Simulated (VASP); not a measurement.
All values below come from modified Becke-Johnson potential (mBJ), VASP's LDA PAW potentials (set 64) (plane waves; VASP 6.6.1).

VASP ran on this input.

POSCAR:
```
Sn
1
    4.7101104967     0.0000000000     0.0000000000
    0.0000000000     4.6177553889     0.0000000000
    0.0000000000     0.0000000000     6.3083511783
Sn
4
Direct
  0.0000000000   0.0000000000   0.0018749315
  0.5000000000   0.0000000000   0.2481250685
  0.5000000000   0.5000000000   0.5018749315
  0.0000000000   0.5000000000   0.7481250685
```

File KPOINTS_OPT:
```
k-points along high-symmetry lines
15
Line-mode
Reciprocal
  0.000000   0.000000   0.000000 ! GAMMA
  0.500000   0.500000   0.000000 ! S

  0.000000   0.000000   0.000000 ! GAMMA
  0.000000   0.000000   0.500000 ! Z

  0.000000   0.000000   0.000000 ! GAMMA
  0.500000   0.000000   0.000000 ! X

  0.000000   0.000000   0.000000 ! GAMMA
  0.000000   0.500000   0.000000 ! Y

  0.000000   0.000000   0.000000 ! GAMMA
  0.500000   0.000000   0.500000 ! U

  0.000000   0.000000   0.000000 ! GAMMA
  0.000000   0.500000   0.500000 ! T

  0.500000   0.500000   0.000000 ! S
  0.500000   0.500000   0.500000 ! R

  0.000000   0.000000   0.500000 ! Z
  0.500000   0.500000   0.500000 ! R
```

**INCAR**
```
# general
SYSTEM  = Sn
PREC    = Accurate
ENCUT   = 400
LREAL   = .FALSE.   # projection in real space or not
LASPH   = .TRUE.   # aspherical one-centre terms

# electronic loop
EDIFF   = 1E-6   # SCF stop (eV)
NELM    = 200   # most electronic steps
ALGO    = Normal
LMAXMIX = 4   # l cut-off of mixed one-centre charges
LMIXTAU = .TRUE.

# smearing
ISMEAR  = 0   # Gaussian
SIGMA   = 0.05

# functional
METAGGA = MBJ

# ions
ISIF    = 0

# output
LWAVE   = .FALSE.
LCHARG  = .FALSE.
LORBIT  = 11
```

**KPOINTS**
```
Automatic
0
G
5 5 4
0 0 0
```

POTCAR, in this order: Sn_d (LDA.64 set). Program: vasp_std. Read from the step before: WAVECAR.

What VASP printed:

OSZICAR:
```
       N       E                     dE             d eps       ncg     rms          rms(c)
DAV:   1    -0.316804664024E+03   -0.31680E+03   -0.33534E+00  2410   0.210E+01    0.175E+00
DAV:   2    -0.317022877380E+03   -0.21821E+00   -0.15713E+00  1782   0.746E+00    0.222E+00
DAV:   3    -0.316884105326E+03    0.13877E+00   -0.95776E-02  2673   0.177E+00    0.210E+00
DAV:   4    -0.315902540620E+03    0.98156E+00   -0.86731E-01  2033   0.750E+00    0.533E-01
DAV:   5    -0.315922396307E+03   -0.19856E-01   -0.61890E-01  1973   0.624E+00    0.487E-01
DAV:   6    -0.315603321264E+03    0.31908E+00   -0.13364E-01  1795   0.315E+00    0.298E-01
DAV:   7    -0.315625033712E+03   -0.21712E-01   -0.44969E-03  1828   0.572E-01    0.231E-01
DAV:   8    -0.315618235877E+03    0.67978E-02   -0.21120E-04  3115   0.759E-02    0.227E-01
DAV:   9    -0.315615589757E+03    0.26461E-02   -0.23762E-05  1914   0.334E-02    0.233E-01
DAV:  10    -0.315637100309E+03   -0.21511E-01   -0.53746E-03  2125   0.783E-01    0.833E-02
DAV:  11    -0.315592138611E+03    0.44962E-01   -0.13061E-03  2146   0.277E-01    0.609E-02
DAV:  12    -0.315591958575E+03    0.18004E-03   -0.19343E-04  2251   0.117E-01    0.619E-02
DAV:  13    -0.315604768791E+03   -0.12810E-01   -0.89506E-05  1872   0.646E-02    0.677E-02
DAV:  14    -0.315601779052E+03    0.29897E-02   -0.27559E-04  2394   0.171E-01    0.967E-02
DAV:  15    -0.315608100709E+03   -0.63217E-02   -0.29712E-05  1964   0.572E-02    0.947E-02
DAV:  16    -0.315635161319E+03   -0.27061E-01   -0.32308E-04  1878   0.805E-02    0.102E-01
DAV:  17    -0.315664984520E+03   -0.29823E-01   -0.19764E-04  1977   0.963E-02    0.139E-01
DAV:  18    -0.315669452649E+03   -0.44681E-02   -0.20246E-05  1884   0.249E-02    0.146E-01
DAV:  19    -0.315673347440E+03   -0.38948E-02   -0.12537E-06  1382   0.114E-02    0.151E-01
DAV:  20    -0.315658371986E+03    0.14975E-01   -0.16797E-05  2286   0.494E-02    0.129E-01
DAV:  21    -0.315643084436E+03    0.15288E-01   -0.18822E-05  2268   0.476E-02    0.105E-01
DAV:  22    -0.315621750108E+03    0.21334E-01   -0.65155E-05  2441   0.911E-02    0.668E-02
DAV:  23    -0.315604691558E+03    0.17059E-01   -0.44041E-05  2210   0.662E-02    0.350E-02
DAV:  24    -0.315593167537E+03    0.11524E-01   -0.36337E-05  2258   0.661E-02    0.119E-02
DAV:  25    -0.315590833441E+03    0.23341E-02   -0.25175E-06  1456   0.145E-02    0.720E-03
DAV:  26    -0.315588614358E+03    0.22191E-02   -0.20671E-06  1320   0.165E-02    0.247E-03
DAV:  27    -0.315587486500E+03    0.11279E-02   -0.14762E-06  1317   0.105E-02    0.135E-03
DAV:  28    -0.315587302422E+03    0.18408E-03   -0.18786E-07   931   0.360E-03    0.102E-03
DAV:  29    -0.315587310915E+03   -0.84929E-05   -0.48753E-08   942   0.187E-03    0.910E-04
DAV:  30    -0.315587426212E+03   -0.11530E-03   -0.17116E-08   942   0.879E-04    0.828E-04
DAV:  31    -0.315587669748E+03   -0.24354E-03   -0.53068E-08   942   0.236E-03    0.448E-04
DAV:  32    -0.315587666450E+03    0.32982E-05   -0.17723E-08   942   0.106E-03    0.289E-04
DAV:  33    -0.315587763439E+03   -0.96989E-04   -0.53228E-09   942   0.533E-04    0.179E-04
DAV:  34    -0.315587799579E+03   -0.36140E-04   -0.29562E-09   942   0.363E-04    0.148E-04
DAV:  35    -0.315587801090E+03   -0.15112E-05   -0.14668E-09   942   0.259E-04    0.152E-04
DAV:  36    -0.315587820908E+03   -0.19818E-04   -0.13776E-09   942   0.278E-04    0.711E-05
DAV:  37    -0.315587813282E+03    0.76258E-05   -0.94914E-10   942   0.193E-04    0.565E-05
DAV:  38    -0.315587835421E+03   -0.22139E-04   -0.72362E-10   942   0.231E-04    0.357E-05
DAV:  39    -0.315587832201E+03    0.32199E-05   -0.31435E-10   942   0.102E-04    0.991E-06
DAV:  40    -0.315587832649E+03   -0.44855E-06   -0.14787E-10   926   0.727E-05
   1 F= -.31558783E+03 E0= -.31558783E+03  d E =-.440915E-05
       N       E                     dE             ncg
       N       E                     dE             ncg
       N       E                     dE             ncg
       N       E                     dE             ncg
       N       E                     dE             ncg
```

**OUTCAR**
```
------------------------ aborting loop because EDIFF is reached ----------------------------------------
  volume of cell :      137.21
      direct lattice vectors                 reciprocal lattice vectors
     4.710110497  0.000000000  0.000000000     0.212309244  0.000000000  0.000000000
     0.000000000  4.617755389  0.000000000     0.000000000  0.216555429  0.000000000
     0.000000000  0.000000000  6.308351178     0.000000000  0.000000000  0.158520027
 POSITION                                       TOTAL-FORCE (eV/Angst)
 -----------------------------------------------------------------------------------
      0.00000      0.00000      0.01183        -0.000000     -0.000000     -0.104996
      2.35506      0.00000      1.56526         0.000000      0.000000      0.104996
      2.35506      2.30888      3.16600        -0.000000     -0.000000     -0.104996
      0.00000      2.30888      4.71944         0.000000     -0.000000      0.104996
 -----------------------------------------------------------------------------------
    total drift:                                0.000000     -0.000000     -0.000000
  FREE ENERGIE OF THE ION-ELECTRON SYSTEM (eV)
  ---------------------------------------------------
  free  energy   TOTEN  =      -315.5878326495 eV

  energy  without entropy=     -315.5878282403  energy(sigma->0) =     -315.58783044

     CMBJ =    1.0000

     CMBJA=   -0.0120

     CMBJB=    1.0230

     CMBJE=    0.5000

    CMBJ =    1.1961

 total charge

# of ion       s       p       d       tot
------------------------------------------
    1        1.048   1.251   9.961  12.261
    2        1.048   1.251   9.961  12.261
    3        1.048   1.251   9.961  12.261
    4        1.048   1.251   9.961  12.261
--------------------------------------------------
tot          4.192   5.006  39.845  49.042
```
(Selected blocks of OUTCAR.)

OUTCAR:
```
 val. band max:        5.6550059972   @ k =   0.0000   0.0000   0.0000

 cond. band min:       5.8752719539   @ k =   0.0000   0.0000   0.0000


 Fermi energy:         5.7651389875

 k-point     1 :       0.0000    0.0000    0.0000
  band No.  band energies     occupation
      1     -16.6625      2.00000
      2     -16.6468      2.00000
      3     -16.6246      2.00000
      4     -16.6224      2.00000
      5     -16.5998      2.00000
      6     -16.5289      2.00000
      7     -16.5240      2.00000
      8     -16.5116      2.00000
      9     -16.5059      2.00000
     10     -16.3687      2.00000
     11     -16.3687      2.00000
     12     -16.3369      2.00000
     13     -16.3203      2.00000
     14     -16.2833      2.00000
     15     -16.2627      2.00000
     16     -16.2451      2.00000
     17     -16.2429      2.00000
     18     -16.2177      2.00000
     19     -16.2129      2.00000
     20     -16.2004      2.00000
     21      -4.8298      2.00000
     22      -1.6741      2.00000
     23      -1.6130      2.00000
     24       2.9671      2.00000
     25       3.1536      2.00000
     26       5.3715      2.00000
     27       5.4934      2.00000
     28       5.6550      1.99816
     29       5.8753      0.00184
     30       6.4850      0.00000
     31       6.7513      0.00000
     32       7.8081      0.00000
     33       7.9130      0.00000

 k-point     2 :       0.2000    0.0000    0.0000
  band No.  band energies     occupation
      1     -16.6708      2.00000
      2     -16.6626      2.00000
      3     -16.6370      2.00000
      4     -16.6349      2.00000
      5     -16.6012      2.00000
      6     -16.5124      2.00000
      7     -16.5112      2.00000
      8     -16.5010      2.00000
      9     -16.4496      2.00000
     10     -16.3923      2.00000
     11     -16.3801      2.00000
     12     -16.3626      2.00000
     13     -16.3209      2.00000
     14     -16.3016      2.00000
     15     -16.2823      2.00000
...
```

mBJ is a potential without an energy functional, so only the levels count. Unless said otherwise, spin-orbit coupling is left out, though it shifts the bands of the heavy elements here.

The compound is Sn in the diamond structure, grey tin, stable below 13 °C. This cell is a (001) film, modelled as a periodic crystal, held at an in-plane strain of +2 % and +0 %. The strain is counted from an edge of 4.618 Å; the cubic starting structure has in-plane edges of 4.588 Å and c = 6.489 Å.

The band edges printed above are those of the 5×5×4 mesh alone. With the k-points along the high-symmetry lines included, this cell has no gap.
